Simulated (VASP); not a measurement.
# TlGaSe2 (P1) in VASP: single point with r2SCAN

Aim: the single point of TlGaSe2 with r2SCAN.

Everything below comes from runs of VASP 6.6.1. Logs are shortened: lines on timing, memory, paths and dates and some standing lists are left out, and cuts for length are marked.

## 1. The cell of the first run

The typed cell holds 8 atoms: a = 6.683 Å, b = 6.833 Å, c = 6.547 Å, α = 103.88°, β = 119.89°, γ = 59.01°.

## 2. Single point, r2SCAN

POSCAR reads:

```
TlGaSe2
1.0
    0.1034518400     -0.0394097500      6.6819469500
    4.2412613600     -4.1164949400      3.4286769700
    4.0084759100      3.9871613300     -3.3016575600
Ga Se Tl
2 4 2
Direct
    0.7625520000      0.4941240000      0.5078920000
    0.2562400000      0.4988310000      0.5014790000
    0.6806230000      0.4956100000      0.8452330000
    0.1723780000      0.1551930000      0.5025860000
    0.3191190000      0.5073140000      0.1577110000
    0.8289510000      0.8358450000      0.4999580000
    0.2386540000      0.0095530000      0.9926310000
    0.7585600000      0.9957870000      0.9981590000
```

INCAR.step1 reads:

```
SYSTEM = TlGaSe2
PREC = Accurate
ENCUT = 520
ISMEAR = -5
SIGMA = 0.1
LREAL = .FALSE.
LASPH = .TRUE.
NELM = 100
GGA = PE
ALGO = Normal
EDIFF = 1E-4
LWAVE = .TRUE.
LCHARG = .FALSE.
```

INCAR.step2 reads:

```
SYSTEM = TlGaSe2
PREC = Accurate
ENCUT = 520
EDIFF = 1E-7
ISMEAR = -1
SIGMA = 0.1
LREAL = .FALSE.
LASPH = .TRUE.
NELM = 100
ALGO = Normal
ISIF = 2
LWAVE = .FALSE.
LCHARG = .FALSE.
METAGGA = R2SCAN
LMIXTAU = .TRUE.
LORBIT = 11
ISTART = 1
```

KPOINTS reads:

```
Automatic mesh
0
Gamma
  4 3 3
  0.5 0.5 0
```

Potentials or basis: VASP PAW PBE potentials, release 64 (Ga_d, Se, Tl_d).

Started as:

```bash
cat potpaw_PBE.64/Ga_d/POTCAR potpaw_PBE.64/Se/POTCAR potpaw_PBE.64/Tl_d/POTCAR > POTCAR
cp INCAR.step1 INCAR
mpirun -np 1 vasp_std > vasp.out
cp INCAR.step2 INCAR
mpirun -np 1 vasp_std > vasp.out
```

OUTCAR:

```text
SYSTEM = TlGaSe2
   PREC = Accurate
   ENCUT = 520
   EDIFF = 1E-7
   ISMEAR = -1
   LREAL = .FALSE.
   LASPH = .TRUE.
   NELM = 100
   ISIF = 2
   METAGGA = R2SCAN
   LORBIT = 11
   ISTART = 1

 ion  position               nearest neighbor table
   1  0.763  0.494  0.508-   3 2.52   4 2.53   6 2.61   5 2.66
   2  0.256  0.499  0.501-   5 2.51   6 2.58   3 2.59   4 2.68
   3  0.681  0.496  0.845-   1 2.52   2 2.59   7 3.33
   4  0.172  0.155  0.503-   1 2.53   2 2.68   7 3.34   8 3.42   7 3.43   8 3.47
   5  0.319  0.507  0.158-   2 2.51   1 2.66   8 3.34
   6  0.829  0.836  0.500-   2 2.58   1 2.61   8 3.37   8 3.44   7 3.47   7 3.47
   7  0.239  0.010  0.993-   8 3.28   3 3.33   4 3.34   8 3.41   4 3.43   6 3.47   6 3.47
   8  0.759  0.996  0.998-   7 3.28   5 3.34   6 3.37   7 3.41   4 3.42   6 3.44   4 3.47

  LATTYP: Found a triclinic cell.
 ALAT       =     6.5472343196
 B/A-ratio  =     1.2318833157
 C/A-ratio  =     1.0207155594
 COS(alpha) =     0.0121430613
 COS(beta)  =     0.4983272815
 COS(gamma) =     0.6021025806

  Lattice vectors:

 A1 = (  -4.0084759100,  -3.9871613300,   3.3016575600)
 A2 = (   0.1293336100,  -8.0642465200,   0.0483875800)
 A3 = (   0.1034518400,  -0.0394097500,   6.6819469500)

Analysis of symmetry for initial positions (statically):
=====================================================================
 Subroutine PRICEL returns:
 Original cell was already a primitive cell.

 Routine SETGRP: Setting up the symmetry group for a
 triclinic supercell.

 Subroutine GETGRP returns: Found  1 space group operations
 (whereof  1 operations were pure point group operations)
 out of a pool of  2 trial point group operations.

The static configuration has the point symmetry C_1 .

Analysis of symmetry for dynamics (positions and initial velocities):
=====================================================================
 Subroutine PRICEL returns:
 Original cell was already a primitive cell.

 Routine SETGRP: Setting up the symmetry group for a
 triclinic supercell.

 Subroutine GETGRP returns: Found  1 space group operations
 (whereof  1 operations were pure point group operations)
 out of a pool of  2 trial point group operations.

The dynamic configuration has the point symmetry C_1 .

 Subroutine INISYM returns: Found  1 space group operations
 (whereof  1 operations are pure point group operations),
 and found     1 'primitive' translations

----------------------------------------------------------------------------------------

                                     Primitive cell

  volume of cell :     222.1519

  direct lattice vectors                    reciprocal lattice vectors
     0.103451840 -0.039409750  6.681946950    -0.000357555  0.124900845  0.150399174
     4.241261360 -4.116494940  3.428676970     0.119341232 -0.122105570 -0.002567847
     4.008475910  3.987161330 -3.301657560     0.123208831  0.125973169 -0.001164572

  length of vectors
     6.682863941  6.832982824  6.547234320     0.195500027  0.170759169  0.176212973

  position of ions in fractional coordinates (direct lattice)
     0.762552000  0.494124000  0.507892000
     0.256240000  0.498831000  0.501479000
     0.680623000  0.495610000  0.845233000
     0.172378000  0.155193000  0.502586000
     0.319119000  0.507314000  0.157711000
     0.828951000  0.835845000  0.499958000
     0.238654000  0.009553000  0.992631000
     0.758560000  0.995787000  0.998159000

  ion indices of the primitive-cell ions
   primitive index   ion index
                 1           1
                 2           2
                 3           3
                 4           4
                 5           5
                 6           6
                 7           7
                 8           8

----------------------------------------------------------------------------------------

 KPOINTS: Automatic mesh

Automatic generation of k-mesh.
 Grid dimensions read from file:
 generate k-points for:    4    3    3

 Generating k-lattice:

  Cartesian coordinates                     Fractional coordinates (reciprocal lattice)
    -0.000089389  0.031225211  0.037599793     0.250000000 -0.000000000  0.000000000
     0.039780411 -0.040701857 -0.000855949    -0.000000000  0.333333333 -0.000000000
     0.041069610  0.041991056 -0.000388191     0.000000000  0.000000000  0.333333333

  Length of vectors
     0.048875007  0.056919723  0.058737658

  Shift w.r.t. Gamma in fractional coordinates (k-lattice)
     0.500000000  0.500000000  0.000000000

 Subroutine IBZKPT returns following result:
 ===========================================

 Found     18 irreducible k-points:

 Following reciprocal coordinates:
            Coordinates               Weight
  0.125000  0.166667 -0.000000      2.000000
  0.375000  0.166667 -0.000000      2.000000
 -0.375000  0.166667 -0.000000      2.000000
 -0.125000  0.166667 -0.000000      2.000000
  0.125000  0.500000 -0.000000      2.000000
  0.375000  0.500000 -0.000000      2.000000
[... 10 lines left out ...]
 -0.375000 -0.166667  0.333333      2.000000
 -0.125000 -0.166667  0.333333      2.000000
   k-points           NKPTS =     18   k-points in BZ     NKDIM =     18   number of bands    NBANDS=     45
   number of dos      NEDOS =    301   number of ions     NIONS =      8
   total plane-waves  NPLWV = 135000
   dimension x,y,z NGX =    50 NGY =   54 NGZ =   50
   dimension x,y,z NGXF=   100 NGYF=  108 NGZF=  100
   ions per type =               2   4   2
   NGX,Y,Z   is equivalent  to a cutoff of  12.44, 13.14, 12.70 a.u.
   NGXF,Y,Z  is equivalent  to a cutoff of  24.88, 26.28, 25.39 a.u.
 SYSTEM =  TlGaSe2
   PREC   = accura    normal or accurate (medium, high low for compatibility)
   ISTART =      1    job   : 0-new  1-cont  2-samecut
   ICHARG =      0    charge: 1-file 2-atom 10-const
   ISPIN  =      1    spin polarized calculation?
   LNONCOLLINEAR =      F non collinear calculations
   LSORBIT =      F    spin-orbit coupling
   LASPH  =      T    aspherical Exc in radial PAW
   ENCUT  =  520.0 eV  38.22 Ry    6.18 a.u.  12.43 12.70 12.17*2*pi/ulx,y,z
   NELM   =    100;   NELMIN=  2; NELMDL=  0     # of ELM steps
   EDIFF  = 0.1E-06   stopping-criterion for ELM
   LREAL  =      F    real-space projection
   EDIFFG = 0.1E-05   stopping-criterion for IOM
   NSW    =      0    number of steps for IOM
   IBRION =     -1    ionic relax: 0-MD 1-quasi-New 2-CG
   NFREE  =      0    steps in history (QN), initial steepest desc. (CG)
   ISIF   =      2    stress and relaxation
   ISYM   =      2    0-nonsym 1-usesym 2-fastsym
   POTIM  = 0.5000    time-step for ionic-motion
   TEBEG  =    0.0;   TEEND  =   0.0 temperature during run
   PSTRESS=    0.0 pullay stress
   NELECT =      76.0000    total number of electrons
   NUPDOWN=      -1.0000    fix difference up-down
   EMIN   =  10.00;   EMAX   =-10.00  energy-range for DOS
   EFERMI =   0.00;   METHOD = LEGACY
   ISMEAR =    -1;   SIGMA  =   0.10  broadening in eV -4-tet -1-fermi 0-gaus
   EFERMI_NEDOS =   21; number of points for ismear=-14 and -15
   IALGO  =     38    algorithm
   IMIX   =      4    mixing-type and parameters
     AMIX     =   0.40;   BMIX     =  1.00
     AMIX_MAG =   1.60;   BMIX_MAG =  1.00
  volume/ion in A,a.u.               =      27.77       187.39
  Fermi-wavevector in a.u.,A,eV,Ry     =   1.144975  2.163689 17.836800  1.310968
  Thomas-Fermi vector in A             =   2.281665
   LORBIT       =     11    0 simple, 1 ext, 2 COOP (PROOUT), +10 PAW based schemes
   METAGGA = R2SCAN    functional components
   LHFCALC =     F    Hartree Fock is set to
   AEXX    =    0.0000 exact exchange contribution
   IVDW    =     0    specifies the selected vdW correction
   LEPSILON=     F    determine dielectric tensor
   LRPA    =     F    only Hartree local field effects (RPA)
 non-spin polarized calculation
  energy-cutoff  :      520.00
  volume of cell :      222.15
 maximum number of plane-waves:      5996
 NGX is ok and might be reduce to    50
   NGX = 25   NGY = 25   NGZ = 25

 number of electron      75.9999996 magnetization

 Free energy of the ion-electron system (eV)
  ---------------------------------------------------
  ext. energy  EPLUGINS =         0.00000000
  ---------------------------------------------------
  free energy    TOTEN  =      -191.26753843 eV

  energy without entropy =     -191.26708209  energy(sigma->0) =     -191.26731026

 E-fermi :   3.4060     XC(G=0):  -9.7336

 val. band max:        2.7724596597   @ k =   0.1250   0.5000   0.3333
 cond. band min:       4.1157444964   @ k =   0.1250   0.5000   0.3333
 fundamental gap:      1.3432848367
 Fermi energy:         3.4060258184

 k-point     1 :       0.1250    0.1667   -0.0000
  band No.  band energies     occupation
      1     -12.4787      2.00000
      2     -12.4617      2.00000
      3     -12.4234      2.00000
      4     -12.3905      2.00000
      5     -12.3567      2.00000
      6     -12.3459      2.00000
[... 37 lines left out ...]
     44       7.8474      0.00000
     45       8.0096      0.00000

 k-point     2 :       0.3750    0.1667   -0.0000
  band No.  band energies     occupation
      1     -12.4683      2.00000
      2     -12.4506      2.00000
      3     -12.4094      2.00000
      4     -12.3867      2.00000
      5     -12.3575      2.00000
      6     -12.3534      2.00000
[... 37 lines left out ...]
     44       7.1227      0.00000
     45       7.2367      0.00000

 k-point     3 :      -0.3750    0.1667   -0.0000
  band No.  band energies     occupation
      1     -12.4682      2.00000
      2     -12.4507      2.00000
      3     -12.4078      2.00000
      4     -12.3868      2.00000
      5     -12.3574      2.00000
      6     -12.3536      2.00000
[... 37 lines left out ...]
     44       7.2415      0.00000
     45       7.4420      0.00000

 k-point     4 :      -0.1250    0.1667   -0.0000
  band No.  band energies     occupation
      1     -12.4786      2.00000
      2     -12.4619      2.00000
      3     -12.4222      2.00000
      4     -12.3902      2.00000
      5     -12.3568      2.00000
      6     -12.3457      2.00000
[... 613 lines left out ...]
     44       7.5132      0.00000
     45       7.6058      0.00000

 k-point    17 :      -0.3750   -0.1667    0.3333
  band No.  band energies     occupation
      1     -12.4672      2.00000
      2     -12.4506      2.00000
      3     -12.4097      2.00000
      4     -12.3866      2.00000
      5     -12.3573      2.00000
      6     -12.3534      2.00000
[... 37 lines left out ...]
     44       7.0484      0.00000
     45       7.1576      0.00000

 k-point    18 :      -0.1250   -0.1667    0.3333
  band No.  band energies     occupation
      1     -12.4784      2.00000
      2     -12.4616      2.00000
      3     -12.4204      2.00000
      4     -12.3905      2.00000
      5     -12.3572      2.00000
      6     -12.3458      2.00000
[... 37 lines left out ...]
     44       7.2781      0.00000
     45       7.6114      0.00000

------------------------ aborting loop because EDIFF is reached ----------------------------------------

  FORCE on cell =-STRESS in cart. coord.  units (eV):
  Direction    XX          YY          ZZ          XY          YZ          ZX
  --------------------------------------------------------------------------------------
  -------------------------------------------------------------------------------------
  Total       -5.4625502     -4.7476025     -7.2005221      0.8674245     -0.0266312     -1.4193149
  in kB      -39.3963485    -34.2400881    -51.9307400      6.2559349     -0.1920663    -10.2362124
  external PRESSURE =     -41.8557255 kB  Pullay stress =       0.0000000 kB

 VOLUME and BASIS-vectors are now :
 -----------------------------------------------------------------------------
  energy-cutoff  :      520.00
  volume of cell :      222.15
      direct lattice vectors                 reciprocal lattice vectors
     0.103451840 -0.039409750  6.681946950    -0.000357555  0.124900845  0.150399174
     4.241261360 -4.116494940  3.428676970     0.119341232 -0.122105570 -0.002567847
     4.008475910  3.987161330 -3.301657560     0.123208831  0.125973169 -0.001164572

 POSITION                                       TOTAL-FORCE (eV/Angst)
 -----------------------------------------------------------------------------------
      4.21047     -0.03906      5.11264        -0.063921     -0.281475     -0.100212
      4.15235     -0.06406      1.76680         0.043898      0.021288     -0.123768
      5.56052      1.30308      3.45650        -0.836837     -0.890995     -0.223926
      2.69065      1.35825      0.02456         1.058932     -1.042328      0.209765
      2.81685     -1.47211      3.35104         0.819473      1.041531      0.270244
      5.63486     -1.48001      6.75416        -1.067476      1.049786     -0.027568
      4.04414      3.90905     -1.64990         0.007719      0.069026      0.142601
      8.30296     -0.14923      5.18731         0.038211      0.033166     -0.147137
 -----------------------------------------------------------------------------------
    total drift:                               -0.000122     -0.002921     -0.000939

  FREE ENERGIE OF THE ION-ELECTRON SYSTEM (eV)
  ---------------------------------------------------
  free  energy   TOTEN  =      -191.2675384315 eV

  energy  without entropy=     -191.2670820924  energy(sigma->0) =     -191.26731026

 total charge

# of ion       s       p       d       tot
------------------------------------------
    1        0.823   0.578   9.998  11.399
    2        0.825   0.571   9.996  11.392
    3        1.468   2.341   0.019   3.829
    4        1.469   2.333   0.018   3.820
    5        1.467   2.338   0.018   3.824
    6        1.468   2.335   0.018   3.820
    7        1.297   0.170   9.656  11.124
    8        1.298   0.170   9.656  11.123
--------------------------------------------------
tot         10.115  10.836  39.380  60.331
```

It took 11 min on 1 thread of Intel Xeon Platinum 8375C at 2.90GHz (Ice Lake), shared host; peak memory 0.48 GiB.

Results:

```yaml
Free_energy: -191.2675 eV
Pressure: -4.2 GPa
Largest_force: 1.501 eV/Å
Band_gap_on_the_k_mesh: 1.34 eV
Valence_electrons_inside_the_program's_atomic_spheres: Ga 11.40, 11.39; Se 3.83, 3.82 (each value once); Tl 11.12
```

Forces on the atoms (eV/Å):
```
Ga  -0.064 -0.281 -0.100
Ga   0.044  0.021 -0.124
Se  -0.837 -0.891 -0.224
Se   1.059 -1.042  0.210
Se   0.819  1.042  0.270
Se  -1.067  1.050 -0.028
Tl   0.008  0.069  0.143
Tl   0.038  0.033 -0.147
```

Caveat: the cell stands under tension; the PAW data sets were made with another functional, which shifts forces and pressure a little; spin-orbit coupling is left out, which moves the levels of the heavy elements; a shifted mesh leaves out Γ, where band edges can lie.
